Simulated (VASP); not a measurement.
All values below come from PBEsol GGA, VASP's PBE PAW potentials (set 64) (plane waves; VASP).

VASP ran on this input.

**KPOINTS**
```
Automatic mesh
0
Gamma
6 6 6
0 0 0
```

INCAR:
```
ALGO = Normal
EDIFF = 1E-7
ENCUT = 400
GGA = PS
ISIF = 2
ISMEAR = -5
LASPH = .True.
LCHARG = .True.
LEFG = .True.
LMAXMIX = 4
LORBIT = 11
LREAL = .False.
LWAVE = .False.
NEDOS = 601
NELM = 100
PREC = Accurate
SYSTEM = InAgTe2
```

POSCAR:
```
InAgTe2
12.7253680
 -0.2529725377   0.2529725377   0.5000000100
  0.2529725377  -0.2529725377   0.5000000100
  0.2529725377   0.2529725377  -0.5000000100
In Ag Te
2 2 4
Cartesian
  0.0000000000   0.0000000000   0.5000000100
  0.2529725377   0.0000000000   0.2500000050
  0.0000000000   0.0000000000   0.0000000000
  0.0000000000   0.2529725377   0.2500000050
  0.1220950710   0.1264862688   0.1250000025
 -0.1264862688   0.1308774667   0.3750000075
  0.1308774667   0.1264862688   0.6250000125
  0.3794588065   0.1220950710  -0.1250000025
```

POTCAR, in this order: In_d Ag Te (PBE.64 set). Program: vasp_std.

Unless said otherwise, spin-orbit coupling is left out, though it shifts the bands of the heavy elements here.

Q: Estimate the energy per atom (σ→0), band gap (on the k-mesh).

A: 
```json
{
 "energy per atom (σ→0)": "-343.4 kJ/mol-atom",
 "band gap (on the k-mesh)": "0.08 eV"
}
```

### OSZICAR
```
...
DAV:  11    -0.284719935438E+02   -0.34793E-04   -0.29537E-04  3242   0.129E-01    0.752E-02
DAV:  12    -0.284720003183E+02   -0.67746E-05   -0.39392E-05  3324   0.356E-02    0.464E-02
DAV:  13    -0.284720121343E+02   -0.11816E-04   -0.23430E-05  2755   0.247E-02    0.781E-03
DAV:  14    -0.284720129018E+02   -0.76742E-06   -0.19152E-06  3435   0.875E-03    0.673E-03
DAV:  15    -0.284720131037E+02   -0.20196E-06   -0.38168E-07  2515   0.355E-03    0.351E-03
DAV:  16    -0.284720133272E+02   -0.22346E-06   -0.23286E-07  2195   0.208E-03    0.160E-03
DAV:  17    -0.284720133104E+02    0.16807E-07   -0.22315E-08  1554   0.125E-03
   1 F= -.28472013E+02 E0= -.28472013E+02  d E =0.000000E+00
```

The structure comes from a computed database's InAgTe2 entry (I-42d); how it stands against other phases isn't given here. It was relaxed first.
